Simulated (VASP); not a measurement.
Level of theory: revPBE GGA, VASP's PBE PAW potentials (set 64) (plane waves; VASP).

A VASP calculation is set up with these files.

KPOINTS:
```
kpoints
0
G
1 1 1
0 0 0
```

### INCAR
```
! general
SYSTEM  = Cd atom
PREC    = Normal
ENCUT   = 520
LREAL   = .False.   ! projection in real space or not
LASPH   = .True.
ISYM    = 0

! electronic loop
EDIFF   = 1E-6   ! SCF stop (eV)
NELM    = 200   ! most electronic steps
ALGO    = All   ! all-band CG
LMAXMIX = 4

! smearing
ISMEAR  = 0
SIGMA   = 0.01   ! width (eV)

! functional
GGA     = RE   ! revPBE

! spin
ISPIN   = 2
MAGMOM  = 0
NUPDOWN = 0

! output
LWAVE   = .False.
LCHARG  = .False.
LORBIT  = 10
```

File POSCAR:
```
Cd atom
1
   12.0000000000     0.0000000000     0.0000000000
    0.0000000000    12.5000000000     0.0000000000
    0.0000000000     0.0000000000    13.0000000000
Cd
1
Direct
  0.0000000000   0.0000000000   0.0000000000
```

POTCAR, in this order: Cd (PBE.64 set). Program: vasp_gam. Read from the step before: WAVECAR.

The resulting files:

**OSZICAR**
```
       N       E                     dE             d eps       ncg     rms           ort
SDA:   1    -0.166456027171E-01   -0.16646E-01    0.00000E+00    10   0.265E-02   0.000E+00
CGA:   2    -0.171148084576E-01   -0.46921E-03   -0.46817E-03    10   0.566E-03  -0.463E-04
CGA:   3    -0.172930276335E-01   -0.17822E-03   -0.17732E-03    10   0.831E-04   0.728E-05
CGA:   4    -0.173297466083E-01   -0.36719E-04   -0.36483E-04    10   0.205E-04   0.109E-05
CGA:   5    -0.173377866911E-01   -0.80401E-05   -0.85990E-05    10   0.713E-05  -0.304E-05
CGA:   6    -0.173391420308E-01   -0.13553E-05   -0.13817E-05    10   0.146E-05   0.115E-05
CGA:   7    -0.173395609788E-01   -0.41895E-06   -0.41927E-06    10   0.356E-06   0.220E-06
   1 F= -.17339561E-01 E0= -.17339561E-01  d E =-.391565E-25  mag=    -0.0000
```

### OUTCAR
```
------------------------ aborting loop because EDIFF is reached ----------------------------------------
  FORCE on cell =-STRESS in cart. coord.  units (eV):
  Direction    XX          YY          ZZ          XY          YZ          ZX
  --------------------------------------------------------------------------------------
  Total        0.0048894      0.0002282      0.0027168      0.0000001      0.0000001      0.0000000
  in kB        0.0040172      0.0001875      0.0022322      0.0000001      0.0000001      0.0000000
  external PRESSURE =       0.0021457 kB  Pullay stress =       0.0000000 kB
  volume of cell :     1950.00
      direct lattice vectors                 reciprocal lattice vectors
    12.000000000  0.000000000  0.000000000     0.083333333  0.000000000  0.000000000
     0.000000000 12.500000000  0.000000000     0.000000000  0.080000000  0.000000000
     0.000000000  0.000000000 13.000000000     0.000000000  0.000000000  0.076923077
 POSITION                                       TOTAL-FORCE (eV/Angst)
 -----------------------------------------------------------------------------------
      0.00000      0.00000      0.00000         0.000000      0.000001     -0.000000
 -----------------------------------------------------------------------------------
    total drift:                                0.000000      0.000001     -0.000000
  FREE ENERGIE OF THE ION-ELECTRON SYSTEM (eV)
  ---------------------------------------------------
  free  energy   TOTEN  =        -0.0173395610 eV

  energy  without entropy=       -0.0173395610  energy(sigma->0) =       -0.01733956

 total charge

# of ion       s       p       d       tot
------------------------------------------
    1        0.781   0.000   9.520  10.301

 magnetization (x)

# of ion       s       p       d       tot
------------------------------------------
    1       -0.000   0.000   0.000  -0.000
```
(Selected blocks of OUTCAR.)

The atom is in its closed-shell ground state, with 4d and 5s full and no moment.

The cell is a free atom in a box.
